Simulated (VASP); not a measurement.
The cell holds one BeTe (zinc blende) (110) slab, with vacuum along c, ions free to move until forces fall under 0.03 eV/Å, no reconstruction beyond this cell, dipole correction on. Ionisation potential and electron affinity count from the cell's own band edges, surface states included.

Given:

```xyz
12
Lattice="5.6687 0.0000 0.0000 0.0000 4.0083 0.0000 0.0000 0.0000 27.1280" Properties=species:S:1:pos:R:3 pbc="T T T"
Be     5.3511     0.0000    18.1006
Be     2.9280     2.0042    16.6575
Be     0.0823     0.0000    14.5412
Be     2.9167     2.0042    12.5869
Be     0.0937     0.0000    10.4705
Be     2.5168     2.0042     9.0274
Te     1.5065     0.0000    16.5642
Te     4.2316     2.0042    18.7517
Te     1.4892     0.0000    12.5292
Te     4.3236     2.0042    14.5988
Te     1.3972     0.0000     8.3763
Te     4.3408     2.0042    10.5638
```

Level of theory: PBE GGA, VASP's PBE PAW potentials (set 64) (plane waves; VASP). Run with 400 eV cut-off, 4×5×1 Γ-centred mesh, Gaussian smearing of 0.050 eV, potentials Be Te.

Slab and bulk use different k-meshes, so the surface energy is good to a few per cent at best.

**Question.** Predict its surface energy, ionisation potential, electron affinity.

**Answer.** 
| Item | Result |
|---|---|
| surface energy | 0.42 J/m² |
| ionisation potential | 5.26 eV |
| electron affinity | 3.47 eV |

The cell is a thin slab with vacuum, built from BeTe (zinc blende): (110) face.
